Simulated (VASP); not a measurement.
# Al(110)-(2x1)-Sn surface alloy in VASP, part 2 of 2

How does Al(110)-(2x1)-Sn surface alloy behave as a surface?

VASP 6.6.1; LDA; plane waves and PAW (Al, Sn).

So far. Step 2 (Relaxing the slab): The run ended after 13 ionic steps, 0.243 eV below its first step, once the forces on the free atoms met EDIFFG = -0.03. Step 3 (Potential and states of the slab): The vacuum level lies 4.21 eV above the Fermi level at the upper face; both faces agree, as the slab has next to no dipole.

## 4. Tunnelling image, filled states within 1 eV (continued)

Partial charge density in the cb plane at fractional x = 0.000, with atoms of Al and Sn within 0.2 Å of it. It is the smooth field of the valence electrons, not physical close to the nuclei.

Ten even steps from '0' (-1.91 × 1e-2 Å⁻³) to '9' (4.65 × 1e-2 Å⁻³), each cell a mean:
```
33468744566664346665544897533322222222222222
33457765555555566655557886433322222222222222
33345665544455665544556765433322222222222222
33345665444445555444455555433322222222222222
33346766544455555444555665433332222222222222
33457875555555555555665567643332222222222222
33468953456665334556751147753332222222222222
33469843456665334566740047753332222222222222
33458965555565445556653367643332222222222222
33456776555555555445555666543332222222222222
33345665544455555444455555433332222222222222
33345665444455555444456655433322222222222222
33456765555555666555567875433322222222222222
33467754566665456665556897533322222222222222
33468733567764346766533797533322222222222222
```
Columns run along c (16.0 Å, from fractional 0.27 to 0.95 of the cell), rows up along b (5.7 Å). Atoms in or near the plane, at fractional coordinates: Al at (0.37, 0.00), Al at (0.37, 0.50), Al at (0.49, 0.00), Al at (0.49, 0.50), Al at (0.60, 0.00), Sn at (0.62, 0.50).

Shared out to the nearest atoms, the partial charge density (by size) has 88 % on Al; its largest share on one atom is 13 % (Al1), and it takes 8 of the 10 atoms to pass 80 %.

Between its 5th and 95th percentile the partial density varies by a factor of 3.7, which sets the contrast of the image.

## 5. Tunnelling image, empty states within 1 eV

INCAR

```
SYSTEM = Al9Sn
PREC = Normal
ENCUT = 300
EDIFF = 1E-05
NELM = 120
ISMEAR = -1
SIGMA = 0.1
LREAL = .FALSE.
ALGO = Fast
GGA = CA
NBANDS = 40
LWAVE = .FALSE.
LCHARG = .FALSE.
ISTART = 1
LPARD = .TRUE.
NBMOD = -3
EINT = 0 1
LSEPB = .FALSE.
LSEPK = .FALSE.
```

POSCAR

```
Al9Sn
1.0
    4.0500000000      0.0000000000      0.0000000000
    0.0000000000      5.7275649276      0.0000000000
    0.0000000000      0.0000000000     23.3155649276
Al Sn
9 1
Direct
    0.0000000000      0.0000000000      0.3703003166
    0.0000000000      0.5000000000      0.3748871073
    0.5000000000      0.2474456446      0.4282161536
    0.5000000000      0.7525543554      0.4282161536
    0.0000000000      0.0000000000      0.4864285563
    0.0000000000      0.5000000000      0.4923703578
    0.5000000000      0.2463005886      0.5478273257
    0.5000000000      0.7536994114      0.5478273257
    0.0000000000      0.0000000000      0.6027476612
    0.0000000000      0.5000000000      0.6203022242
```

KPOINTS

```
Automatic mesh
0
Gamma
7 5 1
0 0 0
```

Potentials, in the order of the species: Al and Sn (LDA family, release 64).

The run starts from files that an earlier step left in the folder.

Launch:

```
$ mpirun -np 4 vasp_std
```

Run time: 2.4 s. Hardware: 4 MPI ranks of Intel Xeon Platinum 8259CL at 2.50GHz (Skylake/Cascade Lake), shared host; 7.4 s of CPU time.

Local density of states in the window along a and b. Constant height, 2.5 Å above the top atom.

Values in units of 1e-3 e/Å³, 12 rows by 16 columns, each cell a mean:
```
1.2 1.2 1.1 1.0 0.9 0.8 0.7 0.7 0.7 0.7 0.7 0.8 0.9 1.0 1.1 1.2
1.1 1.1 1.0 1.0 0.9 0.8 0.7 0.7 0.6 0.7 0.7 0.8 0.9 1.0 1.1 1.1
1.2 1.2 1.1 1.0 0.9 0.8 0.7 0.7 0.7 0.7 0.8 0.9 1.0 1.1 1.2 1.2
1.6 1.5 1.4 1.3 1.1 1.0 0.8 0.8 0.8 0.8 0.9 1.0 1.2 1.3 1.5 1.6
2.2 2.1 1.9 1.7 1.4 1.2 1.0 0.9 0.9 1.0 1.1 1.3 1.5 1.8 2.0 2.1
2.6 2.5 2.3 2.0 1.6 1.4 1.1 1.0 1.0 1.1 1.2 1.5 1.8 2.1 2.4 2.6
2.5 2.4 2.2 1.9 1.6 1.3 1.1 1.0 1.0 1.1 1.2 1.5 1.8 2.1 2.3 2.5
2.0 1.9 1.8 1.6 1.3 1.1 1.0 0.9 0.9 0.9 1.0 1.2 1.5 1.7 1.9 2.0
1.5 1.4 1.3 1.2 1.0 0.9 0.8 0.7 0.7 0.8 0.9 1.0 1.1 1.3 1.4 1.5
1.2 1.1 1.1 1.0 0.9 0.8 0.7 0.7 0.7 0.7 0.7 0.8 0.9 1.0 1.1 1.2
1.2 1.1 1.1 1.0 0.9 0.8 0.7 0.7 0.6 0.7 0.7 0.8 0.9 1.0 1.1 1.1
1.2 1.2 1.1 1.0 0.9 0.8 0.7 0.7 0.7 0.7 0.7 0.8 0.9 1.1 1.1 1.2
```
Columns: along a (fractional) from 0 to 0.972; rows upwards: along b (fractional) from 0 to 0.979.

Partial charge density in the cb plane at fractional x = 0.000, with atoms of Al and Sn within 0.2 Å of it. It is the smooth field of the valence electrons, not physical close to the nuclei.

Ten even steps from '0' (-0.029 Å⁻³) to '9' (0.059 Å⁻³), each cell a mean:
```
34579744566765456777644797543333333333333333
34467765666667777667766776543333333333333333
33456655555567886556666655443333333333333333
33445555555557887555665555443333333333333333
33456655566567897555665565543333333333333333
34467865677667787656765567654333333333333333
34579954688876446656751158854333333333333333
34579953589875335656750048864333333333333333
34568865688776667656763368754333333333333333
33456765666667897655665666544333333333333333
33455555555557887555665555443333333333333333
33445555555567886555666555443333333333333333
33456765566667887666766765443333333333333333
34568855666666566677755786543333333333333333
34579733567764346778633797543333333333333333
```
Columns run along c (16.0 Å, from fractional 0.27 to 0.95 of the cell), rows up along b (5.7 Å). Atoms in or near the plane, at fractional coordinates: Al at (0.37, 0.00), Al at (0.37, 0.50), Al at (0.49, 0.00), Al at (0.49, 0.50), Al at (0.60, 0.00), Sn at (0.62, 0.50).

Shared out to the nearest atoms, the partial charge density (by size) has 88 % on Al; its largest share on one atom is 12 % (Sn10), and it takes 8 of the 10 atoms to pass 80 %.

Between its 5th and 95th percentile the partial density varies by a factor of 3.4, which sets the contrast of the image.

## 6. Putting the energies together

This step: slab, LDA; plane waves and PAW (VASP 6.6.1).

Derived from the runs above.

## 7. Slab, other settings: EDIFF = 1e-08

This step: LDA; plane waves and PAW (Al, Sn) (VASP 6.6.1).

The run is repeated with some settings moved, to see what they change.

INCAR

```
SYSTEM = Al9Sn
PREC = Normal
ENCUT = 300
EDIFF = 1E-08
NELM = 120
ISMEAR = -1
SIGMA = 0.1
LREAL = .FALSE.
ALGO = Fast
GGA = CA
NBANDS = 25
LORBIT = 11
LWAVE = .FALSE.
LCHARG = .FALSE.
KPAR = 4
IDIPOL = 3
LDIPOL = .TRUE.
DIPOL = 0.5 0.5 0.49
LVHAR = .TRUE.
LVACPOTAV = .TRUE.
```

POSCAR is that of step 5.

KPOINTS is that of step 5.

Launch:

```
$ mpirun -np 4 vasp_std
```

Run time: 23 s. Hardware: 4 MPI ranks; peak memory 0.81 GiB.

Numbers from this step:

```
electronic cycles                          : 28
dipole moment                              : 0, 0, 0.001215 e·Å
vacuum levels                              : 3.836, 3.827 eV
work functions of the upper and lower face : 4.207, 4.198 eV
```

Settings moved on purpose: EDIFF = 1E-08.

Against the run that it repeats, NBANDS also differs.

The two runs compared:

```
                    quantity  this run  the run it repeats  difference
energy at zero smearing (eV)   -39.089             -39.089     -1.8e-7
    free energy (TOTEN) (eV)   -39.170             -39.170     -1.2e-7
           electronic cycles        28                  24           4
```

The energy stays within 0.1 meV an atom.

## 8. What came out

| Property | Result |
| --- | --- |
| work function of the clean slab | 4.21 eV |

The work function is 4.21 eV at both faces. The atom that ends on top (Sn) moved inwards by 0.35 Å, counted from the mean of all atoms. The cell in the plane was kept as given and was not relaxed here.

[Lines on the potential files, build, host, timing and source positions are cut from VASP's logs without a mark.]

[Logs are printed without paths, hosts, clocks, repeated set-up lines and the standing remarks that a program may print on its own settings, such as how far it seeks lower states.]

[Hosts, paths, dates, database ids (printed as entryN), source tags and the programs' standing remarks are cut or masked in the printed files.]

[Runs that stopped without an error message from VASP are left out.]

[In band tables of VASP the shares of atoms and orbitals are scaled to a sum of 1 inside the atoms' spheres.]
